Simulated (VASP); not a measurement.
An input for Quantum ESPRESSO's pw.x (written as the equivalent of a VASP run, and not itself run):

```
&CONTROL
  calculation = 'scf'
  pseudo_dir = './pseudo'
  outdir = './out'
  tprnfor = .true.
  tstress = .true.
/
&SYSTEM
  ibrav = 0
  nat = 6
  ntyp = 2
  ecutwfc = 80
  occupations = 'smearing'
  smearing = 'fermi-dirac'
  degauss = 0.00735
  input_dft = 'pbesol'
/
&ELECTRONS
  conv_thr = 7.3e-08
  electron_maxstep = 100
/
ATOMIC_SPECIES
  Sr 87.620 Sr.upf
  Sb 121.760 Sb.upf
CELL_PARAMETERS angstrom
    -2.5296300    2.5296300    8.9254760
     2.5296300   -2.5296300    8.9254760
     2.5296300    2.5296300   -8.9254760
ATOMIC_POSITIONS crystal
  Sr   0.0000000  0.5000000  0.5000000
  Sr   0.5000000  0.0000000  0.5000000
  Sr   0.3219100  0.3219100  0.0000000
  Sr   0.6780900  0.6780900  0.0000000
  Sb   0.1346700  0.1346700  0.0000000
  Sb   0.8653300  0.8653300  0.0000000
K_POINTS automatic
  4 4 4 0 0 0
```

**Question.** Translate this input to VASP (INCAR, KPOINTS, POSCAR, choice of POTCAR).

**Answer.** Several could match; the one computed here: 
**INCAR**
```
! general
SYSTEM =Sr2Sb
PREC   =Accurate
ENCUT  =300
LREAL  =F
LASPH  =T

! electronic loop
EDIFF  =1E-6
NELM   =100
ALGO   =Normal
LMAXMIX=4

! smearing
ISMEAR =-1
SIGMA  =0.1

! functional
GGA    =PS

! ions
ISIF   =2

! output
LWAVE  =F
LCHARG =F
```

File POSCAR:
```
Sr2Sb
1
   -2.5296300000     2.5296300000     8.9254760000
    2.5296300000    -2.5296300000     8.9254760000
    2.5296300000     2.5296300000    -8.9254760000
Sr Sb
4 2
Direct
  0.0000000000   0.5000000000   0.5000000000
  0.5000000000   0.0000000000   0.5000000000
  0.3219100000   0.3219100000   0.0000000000
  0.6780900000   0.6780900000   0.0000000000
  0.1346700000   0.1346700000   0.0000000000
  0.8653300000   0.8653300000   0.0000000000
```

File KPOINTS:
```
Automatic mesh
0
Gamma
4 4 4
0 0 0
```

POTCAR, in this order: Sr_sv Sb (PBE.64 set). Program: vasp_std.

Limits of the translation: the potentials are each code's own (VASP's PAW set, PseudoDojo norm-conserving files in pw.x), so ENCUT and ecutwfc are chosen apart and not converted; conv_thr bounds pw.x's estimated SCF error, while EDIFF bounds the energy change between steps.

The structure comes from a computed database's Sr2Sb entry; how it stands against other phases isn't given here. The cell was not relaxed at this level. The k-mesh is coarse (spacing up to 0.44 per Å, 2π included), so the numbers may not be converged in it.
